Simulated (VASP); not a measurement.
Consider the following.

```xyz
2
Lattice="1.7180 -2.9756 0.0000 1.7180 2.9756 0.0000 0.0000 0.0000 5.5623" Properties=species:S:1:pos:R:3 pbc="T T T"
Tl     1.7180     0.9919     1.3906
Tl     1.7180    -0.9919     4.1717
```

Calculation: PBEsol GGA, VASP's PBE PAW potentials (set 64) (plane waves; VASP 6.6.1). Run with 500 eV cut-off, 12×12×7 Γ-centred mesh, first-order Methfessel-Paxton smearing of 0.10 eV, potentials Tl_d.

Q: The ions, cell shape and volume are relaxed. Predict the relaxed structure.

A: 
```xyz
2
Lattice="1.7555 -3.0407 0.0000 1.7555 3.0407 0.0000 0.0000 0.0000 5.3697" Properties=species:S:1:pos:R:3 pbc="T T T"
Tl     1.7555     1.0136     1.3424
Tl     1.7555    -1.0136     4.0273
```
Space group P6_3/mmc (194), at a tolerance of 0.03 Å.

Q: How do energy and volume change from the first to the last step?

A: The energy (σ→0) changes by -5.9 meV/atom and the volume by +0.8 %, in 9 ionic steps.

| step | E(σ→0) (eV) | max force (eV/Å) | pressure (GPa) | volume (Å³) |
|---|---|---|---|---|
| 1 | -5.2521 | 0.000 | 0.09 | 56.87 |
| 2 | -5.2557 | 0.000 | -0.01 | 57.00 |
| 3 | -5.2627 | 0.000 | -0.11 | 57.37 |
| 4 | -5.2511 | 0.000 | -0.15 | 57.98 |
| 5 | -5.2636 | 0.000 | -0.13 | 57.49 |
| 6 | -5.2637 | 0.000 | -0.15 | 57.54 |
| 7 | -5.2637 | 0.000 | -0.12 | 57.53 |
| 8 | -5.2638 | 0.000 | 0.11 | 57.20 |
| 9 | -5.2638 | 0.000 | -0.02 | 57.33 |

The crystal is elemental Tl in the hcp structure. This run relaxes it without spin–orbit coupling, which is strong in Tl and can shift the cell's shape. Symmetry was kept, so distortions that lower it aren't found.
